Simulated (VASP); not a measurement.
# AgAu (P4/mmm) in VASP: settings compared, part 2 of 2

VASP 6.6.1. The steps go on from the part before.

## (5) Relaxation of cell and atoms, BLYP

This run uses another cell than the first one, of 20.08 Å³/atom.

INCAR reads:

```
PREC     = Accurate       # precision mode
ENCUT    = 500            # plane-wave cutoff, eV
EDIFF    = 1E-7           # SCF threshold, eV
ISMEAR   = -1             # smearing method
SIGMA    = 0.05           # smearing width, eV
LREAL    = False          # projectors in reciprocal space
LASPH    = True           # aspherical terms in the spheres
NELM     = 120            # most SCF steps
ALGO     = Normal         # electronic algorithm
ISIF     = 3              # what is computed and relaxed
LWAVE    = False          # write WAVECAR
LCHARG   = False          # write CHGCAR
GGA      = B5             # functional
ALDAX    = 1.0          
AGGAX    = 1.0          
AGGAC    = 1.0          
ALDAC    = 0.0          
IBRION   = 2              # ionic algorithm
NSW      = 60             # ionic steps
EDIFFG   = -0.01          # ionic threshold
GGA_COMPAT= False        
NELMIN   = 4
```

KPOINTS reads:

```
Automatic mesh
0
Gamma
  9 9 6
```

POSCAR reads:

```
AgAu
1.0
    3.0573803200      0.0000000000      0.0000000000
    0.0000000000      3.0573803200      0.0000000000
    0.0000000000      0.0000000000      4.2952929800
Ag Au
1 1
Direct
    0.0000000000      0.0000000000      0.0000000000
    0.5000000000      0.5000000000      0.5000000000
```

Potentials or basis: VASP PAW PBE potentials, release 64 (Ag, Au).

The run is started by

```
cat potpaw_PBE.64/Ag/POTCAR potpaw_PBE.64/Au/POTCAR > POTCAR
mpirun -np 1 vasp_std > vasp.out
```

OUTCAR:

```text
PREC = Accurate
   ENCUT = 500
   EDIFF = 1E-7
   ISMEAR = -1
   LREAL = False
   LASPH = True
   NELM = 120
   ISIF = 3
   GGA = B5
   IBRION = 2
   NSW = 60
   EDIFFG = -0.01
   NELMIN = 4

 ion  position               nearest neighbor table
   1  0.000  0.000  0.000-   2 3.05   2 3.05   2 3.05   2 3.05   2 3.05   2 3.05   2 3.05   2 3.05

   2  0.500  0.500  0.500-   1 3.05   1 3.05   1 3.05   1 3.05   1 3.05   1 3.05   1 3.05   1 3.05

  LATTYP: Found a simple tetragonal cell.
 ALAT       =     3.0573803200
 C/A-ratio  =     1.4048932519

  Lattice vectors:

 A1 = (   3.0573803200,   0.0000000000,   0.0000000000)
 A2 = (   0.0000000000,   3.0573803200,   0.0000000000)
 A3 = (   0.0000000000,   0.0000000000,   4.2952929800)

Analysis of symmetry for initial positions (statically):
=====================================================================
 Subroutine PRICEL returns:
 Original cell was already a primitive cell.

 Routine SETGRP: Setting up the symmetry group for a
 simple tetragonal supercell.

 Subroutine GETGRP returns: Found 16 space group operations
 (whereof 16 operations were pure point group operations)
 out of a pool of 16 trial point group operations.

The static configuration has the point symmetry D_4h.
[... 449 lines left out ...]

 number of electron      21.9999999 magnetization

 Free energy of the ion-electron system (eV)
  ---------------------------------------------------
  ext. energy  EPLUGINS =         0.00000000
  ---------------------------------------------------
  free energy    TOTEN  =        -4.69671444 eV

  energy without entropy =       -4.69172609  energy(sigma->0) =       -4.69422027

 E-fermi :   7.7053     XC(G=0): -11.1248

 val. band max:        7.6454206247   @ k =   0.4444   0.1111   0.5000
 cond. band min:       7.7387129456   @ k =   0.4444   0.2222   0.3333
 fundamental gap:      0.0932923209
 Fermi energy:         7.7052610443

 k-point     1 :       0.0000    0.0000    0.0000
  band No.  band energies     occupation
      1      -0.0986      2.00000
      2       1.8585      2.00000
      3       1.9640      2.00000
      4       3.2530      2.00000
      5       3.4030      2.00000
      6       3.4030      2.00000
      7       4.2738      2.00000
      8       4.2769      2.00000
      9       5.3706      2.00000
     10       5.4363      2.00000
     11       5.4363      2.00000
     12       9.0630      0.00000
     13      12.6765      0.00000
     14      17.7967      0.00000
[... 401 lines left out ...]
      2       2.5162      2.00000
      3       2.9988      2.00000
      4       3.2438      2.00000
      5       3.3817      2.00000
      6       3.6265      2.00000
      7       3.9239      2.00000
      8       4.1002      2.00000
      9       4.8275      2.00000
     10       5.1112      2.00000
     11       6.5307      2.00000
     12       8.6187      0.00000
     13      12.3795      0.00000
     14      14.7344      0.00000
     15      18.1113      0.00000

 [... further k-points ...]

------------------------ aborting loop because EDIFF is reached ----------------------------------------

  FORCE on cell =-STRESS in cart. coord.  units (eV):
  Direction    XX          YY          ZZ          XY          YZ          ZX
  --------------------------------------------------------------------------------------
  -------------------------------------------------------------------------------------
  Total       -0.0070132     -0.0070132     -0.0055519      0.0000000      0.0000000      0.0000000
  in kB       -0.2902516     -0.2902516     -0.2297747      0.0000000      0.0000000      0.0000000
  external PRESSURE =      -0.2700926 kB  Pullay stress =       0.0000000 kB
[... 17 lines left out ...]
  FREE ENERGIE OF THE ION-ELECTRON SYSTEM (eV)
  ---------------------------------------------------
  free  energy   TOTEN  =        -4.6967144447 eV

  energy  without entropy=       -4.6917260871  energy(sigma->0) =       -4.69422027

 reached required accuracy - stopping structural energy minimisation
```

Run time: 4.7 min. Hardware: 1 thread of AMD EPYC 7R43 (Zen 3), shared host; peak memory 0.15 GiB.

What came out:

* Free energy: -4.6967 eV
* Relaxed volume: 19.36 Å³/atom
* Relaxed cell: a = 2.987 Å, b = 2.987 Å, c = 4.338 Å, α = 90.00°, β = 90.00°, γ = 90.00°
* Space group after relaxing (to 0.1 Å): P4/mmm (No. 123)
* Energy gained by relaxing: 8.0 meV/atom
* Ionic steps: 9
* Pressure after relaxing: 0.0 GPa
* Band gap on the k mesh: zero (bands 11 and 12 overlap by 5.58 eV)

The path:
| step | energy change (eV) | largest force (eV/Å) | pressure (GPa) | volume (Å³) |
| --- | --- | --- | --- | --- |
| 1 | 0.0000 | 0.0000 | -2.70 | 40.15 |
| 2 | -0.0114 | 0.0000 | 1.15 | 38.22 |
| 3 | -0.0130 | 0.0000 | 0.07 | 38.70 |
| 4 | -0.0140 | 0.0000 | 0.06 | 38.69 |
| 5 | -0.0159 | 0.0000 | 0.08 | 38.67 |
| 6 | -0.0160 | 0.0000 | 0.11 | 38.66 |
| 7 | -0.0160 | 0.0000 | 0.10 | 38.66 |
| 8 | -0.0160 | 0.0000 | -0.14 | 38.78 |
| 9 | -0.0160 | 0.0000 | -0.03 | 38.71 |

Final structure:
```
Ag Au
1.0
     2.98726    0.00000    0.00000
     0.00000    2.98726    0.00000
     0.00000    0.00000    4.33818
Ag Au
1 1
Cartesian
  0.0000 0.0000 0.0000
  1.4936 1.4936 2.1691
```

Caveat: the PAW data sets were made with another functional, which shifts forces and pressure a little; spin-orbit coupling is left out, which moves the levels of the heavy elements.

## (6) Summary

```csv
task,level,cell,cutoff (eV),smearing,gap on the mesh (eV),pressure (GPa)
single point,BLYP,"a = 2.984, b = 2.984, c = 4.336 Å, 2 atoms",500,fermi-dirac 0.05 eV,none,0.3
single point,PBE,"a = 3.057, b = 3.057, c = 4.295 Å, 2 atoms",500,gaussian 0.012 eV,none,-9.6
single point,r2SCAN,"a = 3.057, b = 3.057, c = 4.295 Å, 2 atoms",550,fermi-dirac 0.05 eV,none,-12.0
relaxation of cell and atoms,BLYP,"relaxed from a = 3.057, b = 3.057, c = 4.295 Å, 2 atoms",500,fermi-dirac 0.05 eV,none,0.0
```

Alike in all rows: potentials or basis VASP PAW PBE potentials, release 64 (Ag, Au); no spin polarisation; k mesh 9 × 9 × 6.

Caveats: spin-orbit coupling is left out, which moves the levels of the heavy elements; the PAW data sets were made with another functional, which shifts forces and pressure a little (at least some runs); the cell stands under tension (at least some runs).

Absolute energies hang on the potentials; compare differences alone.
